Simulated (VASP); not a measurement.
# ScBiO3 (P4mm) in VASP: relaxation of cell and atoms with PBEsol

Aim: the relaxation of cell and atoms of ScBiO3 with PBEsol.

Program: VASP 6.6.1. These are calculated values, not measurements. Logs are shortened: lines on timing, memory, paths and dates and some standing lists are left out, and cuts for length are marked.

## Step 1: The cell of the first run

The structure is tetragonal, space group P4mm (No. 99). The conventional cell has a = 4.018 Å, b = 4.018 Å, c = 4.068 Å, α = 90.00°, β = 90.00°, γ = 90.00°. Within 3.7 Å of Sc (site symmetry 4mm) lie 12 O at 2.82 to 2.90 Å and 8 Bi at 3.46 to 3.53 Å. Bi (site symmetry 4mm) has 6 O at 1.87 to 2.20 Å within 2.5 Å. O (site symmetry 4mm) has 2 Bi at 1.87 to 2.20 Å within 2.5 Å. O (site symmetry 2mm) has 2 Bi at 2.01 Å within 2.7 Å.

## Step 2: Relaxation of cell and atoms, PBEsol

File INCAR:

```
SYSTEM = ScBiO3
  ALGO = Normal
  EDIFF = 1E-6
  EDIFFG = -0.04
  ENCUT = 600
  GGA = PS
  IBRION = 2
  ISIF = 3
  ISMEAR = 0
  LASPH = .TRUE.
  LCHARG = .FALSE.
  LREAL = .FALSE.
  LWAVE = .FALSE.
  NELM = 80
  NSW = 90
  PREC = Accurate
  SIGMA = 0.1
```

File KPOINTS:

```
k-points
0
G
  4 4 4
  0 0 0
```

File POSCAR:

```
ScBiO3
1.0
    4.0178905085      0.0000000000      0.0000000000
    0.0000000000      4.0178905085      0.0000000000
    0.0000000000      0.0000000000      4.0682400136
Sc Bi O
1 1 3
Direct
    0.0000000000      0.0000000000      0.0000000000
    0.5000000000      0.5000000000      0.5150000000
    0.5000000000      0.5000000000      0.9750000000
    0.0000000000      0.5000000000      0.4850000000
    0.5000000000      0.0000000000      0.4850000000
```

Potentials or basis: VASP PAW PBE potentials, release 64 (Sc_sv, Bi_d, O).

The run is started by

```sh
$ cat potpaw_PBE.64/Sc_sv/POTCAR potpaw_PBE.64/Bi_d/POTCAR potpaw_PBE.64/O/POTCAR > POTCAR
$ mpirun -np 1 vasp_std > vasp.out
```

OUTCAR:

```text
SYSTEM = ScBiO3
   EDIFF = 1E-6
   EDIFFG = -0.04
   ENCUT = 600
   GGA = PS
   IBRION = 2
   ISIF = 3
   ISMEAR = 0
   LASPH = .TRUE.
   LREAL = .FALSE.
   NELM = 80
   NSW = 90
   PREC = Accurate

 ion  position               nearest neighbor table
   1  0.000  0.000  0.000-   2 3.46   2 3.46   2 3.46   2 3.46   2 3.53   2 3.53   2 3.53   2 3.53

   2  0.500  0.500  0.515-   3 1.87   4 2.01   5 2.01   5 2.01   4 2.01   3 2.20   1 3.46   1 3.46
                             1 3.46   1 3.46   1 3.53   1 3.53   1 3.53   1 3.53
   3  0.500  0.500  0.975-   2 1.87   2 2.20
   4  0.000  0.500  0.485-   2 2.01   2 2.01
   5  0.500  0.000  0.485-   2 2.01   2 2.01

  LATTYP: Found a simple tetragonal cell.
 ALAT       =     4.0178905085
 C/A-ratio  =     1.0125313283

  Lattice vectors:

 A1 = (   4.0178905085,   0.0000000000,   0.0000000000)
 A2 = (   0.0000000000,   4.0178905085,   0.0000000000)
 A3 = (   0.0000000000,   0.0000000000,   4.0682400136)

Analysis of symmetry for initial positions (statically):
=====================================================================
 Subroutine PRICEL returns:
 Original cell was already a primitive cell.

 Routine SETGRP: Setting up the symmetry group for a
 simple tetragonal supercell.

 Subroutine GETGRP returns: Found  8 space group operations
 (whereof  8 operations were pure point group operations)
 out of a pool of 16 trial point group operations.

The static configuration has the point symmetry C_4v.

Analysis of symmetry for dynamics (positions and initial velocities):
=====================================================================
 Subroutine PRICEL returns:
 Original cell was already a primitive cell.

 Routine SETGRP: Setting up the symmetry group for a
 simple tetragonal supercell.

 Subroutine GETGRP returns: Found  8 space group operations
 (whereof  8 operations were pure point group operations)
 out of a pool of 16 trial point group operations.

The dynamic configuration has the point symmetry C_4v.

 Subroutine INISYM returns: Found  8 space group operations
 (whereof  8 operations are pure point group operations),
 and found     1 'primitive' translations

----------------------------------------------------------------------------------------

                                     Primitive cell

  volume of cell :      65.6754

  direct lattice vectors                    reciprocal lattice vectors
     4.017890508  0.000000000  0.000000000     0.248886822  0.000000000  0.000000000
     0.000000000  4.017890508  0.000000000     0.000000000  0.248886822  0.000000000
     0.000000000  0.000000000  4.068240014     0.000000000  0.000000000  0.245806540

  length of vectors
     4.017890508  4.017890508  4.068240014     0.248886822  0.248886822  0.245806540

  position of ions in fractional coordinates (direct lattice)
     0.000000000  0.000000000  0.000000000
     0.500000000  0.500000000  0.515000000
     0.500000000  0.500000000  0.975000000
     0.000000000  0.500000000  0.485000000
     0.500000000  0.000000000  0.485000000

  ion indices of the primitive-cell ions
   primitive index   ion index
                 1           1
                 2           2
                 3           3
                 4           4
                 5           5

----------------------------------------------------------------------------------------

 KPOINTS: k-points

Automatic generation of k-mesh.
 Grid dimensions read from file:
 generate k-points for:    4    4    4

 Generating k-lattice:

  Cartesian coordinates                     Fractional coordinates (reciprocal lattice)
     0.062221706  0.000000000  0.000000000     0.250000000  0.000000000  0.000000000
     0.000000000  0.062221706  0.000000000     0.000000000  0.250000000  0.000000000
     0.000000000  0.000000000  0.061451635     0.000000000  0.000000000  0.250000000

  Length of vectors
     0.062221706  0.062221706  0.061451635

  Shift w.r.t. Gamma in fractional coordinates (k-lattice)
     0.000000000  0.000000000  0.000000000

 Subroutine IBZKPT returns following result:
 ===========================================

 Found     18 irreducible k-points:

 Following reciprocal coordinates:
            Coordinates               Weight
  0.000000  0.000000  0.000000      1.000000
  0.250000  0.000000  0.000000      4.000000
  0.500000  0.000000  0.000000      2.000000
  0.250000  0.250000  0.000000      4.000000
  0.500000  0.250000  0.000000      4.000000
  0.500000  0.500000  0.000000      1.000000
[... 10 lines left out ...]
  0.500000  0.250000  0.500000      4.000000
  0.500000  0.500000  0.500000      1.000000
   k-points           NKPTS =     18   k-points in BZ     NKDIM =     18   number of bands    NBANDS=     26
   number of dos      NEDOS =    301   number of ions     NIONS =      5
   total plane-waves  NPLWV =  36864
   dimension x,y,z NGX =    32 NGY =   32 NGZ =   36
   dimension x,y,z NGXF=    64 NGYF=   64 NGZF=   72
   ions per type =               1   1   3
   NGX,Y,Z   is equivalent  to a cutoff of  13.24, 13.24, 14.71 a.u.
   NGXF,Y,Z  is equivalent  to a cutoff of  26.48, 26.48, 29.42 a.u.
 SYSTEM =  ScBiO3
   PREC   = accura    normal or accurate (medium, high low for compatibility)
   ISTART =      0    job   : 0-new  1-cont  2-samecut
   ICHARG =      2    charge: 1-file 2-atom 10-const
   ISPIN  =      1    spin polarized calculation?
   LNONCOLLINEAR =      F non collinear calculations
   LSORBIT =      F    spin-orbit coupling
   LASPH  =      T    aspherical Exc in radial PAW
   ENCUT  =  600.0 eV  44.10 Ry    6.64 a.u.   8.02  8.02  8.13*2*pi/ulx,y,z
   NELM   =     80;   NELMIN=  2; NELMDL= -5     # of ELM steps
   EDIFF  = 0.1E-05   stopping-criterion for ELM
   LREAL  =      F    real-space projection
   EDIFFG = -.4E-01   stopping-criterion for IOM
   NSW    =     90    number of steps for IOM
   IBRION =      2    ionic relax: 0-MD 1-quasi-New 2-CG
   NFREE  =      1    steps in history (QN), initial steepest desc. (CG)
   ISIF   =      3    stress and relaxation
   ISYM   =      2    0-nonsym 1-usesym 2-fastsym
   POTIM  = 0.5000    time-step for ionic-motion
   TEBEG  =    0.0;   TEEND  =   0.0 temperature during run
   PSTRESS=    0.0 pullay stress
   NELECT =      44.0000    total number of electrons
   NUPDOWN=      -1.0000    fix difference up-down
   EMIN   =  10.00;   EMAX   =-10.00  energy-range for DOS
   EFERMI =   0.00;   METHOD = LEGACY
   ISMEAR =     0;   SIGMA  =   0.10  broadening in eV -4-tet -1-fermi 0-gaus
   EFERMI_NEDOS =   21; number of points for ismear=-14 and -15
   IALGO  =     38    algorithm
   IMIX   =      4    mixing-type and parameters
     AMIX     =   0.40;   BMIX     =  1.00
     AMIX_MAG =   1.60;   BMIX_MAG =  1.00
  volume/ion in A,a.u.               =      13.14        88.64
  Fermi-wavevector in a.u.,A,eV,Ry     =   1.432490  2.707013 27.919514  2.052026
  Thomas-Fermi vector in A             =   2.552111
   LORBIT       =      0    0 simple, 1 ext, 2 COOP (PROOUT), +10 PAW based schemes
   GGA     = PS    functional components
   LHFCALC =     F    Hartree Fock is set to
   AEXX    =    0.0000 exact exchange contribution
   IVDW    =     0    specifies the selected vdW correction
   LEPSILON=     F    determine dielectric tensor
   LRPA    =     F    only Hartree local field effects (RPA)
 conjugate gradient relaxation of ions
 non-spin polarized calculation
 Gauss-broadening in eV      SIGMA  =   0.10
  energy-cutoff  :      600.00
  volume of cell :       65.68
 maximum number of plane-waves:      2224
   NGX = 17   NGY = 17   NGZ = 17

--------------------------------------- Ionic step        1  -------------------------------------------

 number of electron      44.0000013 magnetization

 Free energy of the ion-electron system (eV)
  ---------------------------------------------------
  ext. energy  EPLUGINS =         0.00000000
  ---------------------------------------------------
  free energy    TOTEN  =       -30.14656651 eV

  energy without entropy =      -30.12327263  energy(sigma->0) =      -30.13491957

------------------------ aborting loop because EDIFF is reached ----------------------------------------

  FORCE on cell =-STRESS in cart. coord.  units (eV):
  Direction    XX          YY          ZZ          XY          YZ          ZX
  --------------------------------------------------------------------------------------
  -------------------------------------------------------------------------------------
  Total       12.2635563     12.2635563     14.3297261      0.0000000     -0.0000000      0.0000000
  in kB      299.1742763    299.1742763    349.5793001      0.0000000     -0.0000000      0.0000000
  external PRESSURE =     315.9759509 kB  Pullay stress =       0.0000000 kB
[... 26 lines left out ...]
--------------------------------------- Ionic step        2  -------------------------------------------

 number of electron      44.0000010 magnetization

 E-fermi :   3.9318     XC(G=0):  -9.5807

 val. band max:        3.8991523165   @ k =   0.5000   0.2500   0.0000
 cond. band min:       3.9493702821   @ k =   0.5000   0.2500   0.5000
 fundamental gap:      0.0502179656
 Fermi energy:         3.9317832627

 k-point     1 :       0.0000    0.0000    0.0000
  band No.  band energies     occupation
      1     -48.1206      2.00000
      2     -26.7527      2.00000
      3     -26.7268      2.00000
      4     -26.7268      2.00000
      5     -19.0293      2.00000
      6     -18.7734      2.00000
[... 582 lines left out ...]
  FREE ENERGIE OF THE ION-ELECTRON SYSTEM (eV)
  ---------------------------------------------------
  free  energy   TOTEN  =       -31.4205655311 eV

  energy  without entropy=      -31.3816807018  energy(sigma->0) =      -31.40112312

 E-fermi :   5.0311     XC(G=0):  -9.9823

 val. band max:        4.9806562741   @ k =   0.5000   0.5000   0.0000
 cond. band min:       5.0490012329   @ k =   0.5000   0.5000   0.0000
 fundamental gap:      0.0683449588
 Fermi energy:         5.0310601967

 k-point     1 :       0.0000    0.0000    0.0000
  band No.  band energies     occupation
      1     -46.3444      2.00000
      2     -25.1615      2.00000
      3     -24.8826      2.00000
      4     -24.8826      2.00000
      5     -18.0991      2.00000
      6     -17.7924      2.00000
[... 511 lines left out ...]
     25       5.9150      0.00000
     26       6.9372      0.00000

[... ionic steps 4 to 60 ...]

--------------------------------------- Ionic step       61  -------------------------------------------

 number of electron      44.0000000 magnetization

------------------------ aborting loop because EDIFF is reached ----------------------------------------
[... 73 lines left out ...]
--------------------------------------- Ionic step       63  -------------------------------------------

 number of electron      43.9999998 magnetization

 Free energy of the ion-electron system (eV)
  ---------------------------------------------------
  ext. energy  EPLUGINS =         0.00000000
  ---------------------------------------------------
  free energy    TOTEN  =       -35.54426544 eV

  energy without entropy =      -35.54184635  energy(sigma->0) =      -35.54305589

 E-fermi :   5.9214     XC(G=0): -10.6217

 val. band max:        5.6828798152   @ k =   0.5000   0.2500   0.0000
 cond. band min:       5.9456943648   @ k =   0.5000   0.5000   0.0000
 fundamental gap:      0.2628145496
 Fermi energy:         5.9214127502

 k-point     1 :       0.0000    0.0000    0.0000
  band No.  band energies     occupation
      1     -44.0544      2.00000
      2     -22.9595      2.00000
      3     -22.6610      2.00000
      4     -22.6610      2.00000
      5     -17.6498      2.00000
      6     -17.3323      2.00000
[... 543 lines left out ...]
  FREE ENERGIE OF THE ION-ELECTRON SYSTEM (eV)
  ---------------------------------------------------
  free  energy   TOTEN  =       -35.5442654410 eV

  energy  without entropy=      -35.5418463485  energy(sigma->0) =      -35.54305589

 reached required accuracy - stopping structural energy minimisation
```

Wall time 29 min (1 thread of Intel Xeon Platinum 8375C at 2.90GHz (Ice Lake), shared host); peak memory 0.21 GiB.

What came out:

```yaml
Free_energy: -35.5443 eV
Relaxed_volume: 14.87 Å³/atom
Relaxed_cell: a = 3.656 Å, b = 3.656 Å, c = 5.563 Å, α = 90.00°, β = 90.00°, γ = 90.00°
Space_group_after_relaxing_to_0.1_Å: P4mm (No. 99)
Energy_gained_by_relaxing: 1079.5 meV/atom
Ionic_steps: 63
Pressure_after_relaxing: 0.2 GPa
Largest_force_after_relaxing: 0.030 eV/Å
```

Forces on the atoms (eV/Å):
```
Sc   0.000  0.000  0.030
Bi   0.000  0.000  0.008
O    0.000  0.000  0.014
O    0.000  0.000 -0.026
O    0.000  0.000 -0.026
```

The path:
| step | energy change (eV) | largest force (eV/Å) | pressure (GPa) | volume (Å³) |
| --- | --- | --- | --- | --- |
| 1 | 0.0000 | 5.2340 | 31.60 | 65.68 |
| 3 | -1.2740 | 1.4434 | 2.65 | 77.24 |
| 5 | -1.2764 | 1.3365 | 3.41 | 76.67 |
| 7 | -1.3513 | 0.4572 | -1.38 | 79.69 |
| 9 | -1.3814 | 0.6618 | 0.76 | 78.17 |
| 11 | -1.4625 | 1.0868 | 2.08 | 77.47 |
| 13 | -1.8978 | 2.6489 | 12.02 | 74.23 |
| 15 | -1.7943 | 2.8606 | 13.30 | 73.82 |
| 17 | -1.7906 | 3.1888 | 14.83 | 73.47 |
| 19 | -1.8022 | 3.2631 | 15.27 | 73.39 |
| 21 | -1.8320 | 3.5724 | 16.97 | 73.08 |
| 23 | -1.8340 | 3.7356 | 17.85 | 72.93 |
| 25 | -1.9473 | 3.3950 | 17.43 | 73.15 |
| 27 | -2.3971 | 1.9976 | 15.84 | 74.15 |
| 29 | -3.1349 | 2.3136 | 11.55 | 78.26 |
| 31 | -3.6902 | 0.6422 | 1.61 | 83.32 |
| 33 | -3.7445 | 0.7066 | -1.98 | 85.95 |
| 35 | -3.7702 | 0.7540 | -1.55 | 85.69 |
| 37 | -3.8152 | 0.9578 | 1.41 | 83.82 |
| 39 | -3.9217 | 0.7562 | 0.19 | 84.30 |
| 41 | -4.0580 | 1.5919 | -6.18 | 86.08 |
| 43 | -4.1128 | 0.7466 | -4.06 | 85.64 |
| 45 | -4.1770 | 1.0677 | -4.14 | 84.92 |
| 47 | -4.3354 | 1.6941 | -3.87 | 82.71 |
| 49 | -5.0467 | 1.4069 | 3.66 | 72.86 |
| 51 | -5.1170 | 1.4425 | 4.94 | 70.46 |
| 53 | -5.2265 | 1.3073 | 1.73 | 69.96 |
| 55 | -5.3019 | 0.8138 | 1.78 | 70.75 |
| 57 | -5.3498 | 0.5944 | 1.98 | 72.15 |
| 59 | -5.3744 | 0.4170 | -1.69 | 74.26 |
| 61 | -5.3966 | 0.1768 | 0.00 | 74.39 |
| 63 | -5.3977 | 0.0304 | 0.24 | 74.37 |

Final structure:
```
CELL_PARAMETERS angstrom
3.65619 0.00000 0.00000
0.00000 3.65619 0.00000
0.00000 0.00000 5.56325
ATOMIC_POSITIONS crystal
Sc 0.00000 0.00000 0.17067
Bi 0.50000 0.50000 0.58651
O 0.50000 0.50000 0.98691
O 0.00000 0.50000 0.35795
O 0.50000 0.00000 0.35795
```

Caveat: the k points lie up to 0.43 Å⁻¹ apart in the final cell; a cell axis changed by over 15 % at a fixed basis, so the end point is rough; the PAW data sets were made with another functional, which shifts forces and pressure a little; spin-orbit coupling is left out, which moves the levels of the heavy elements.
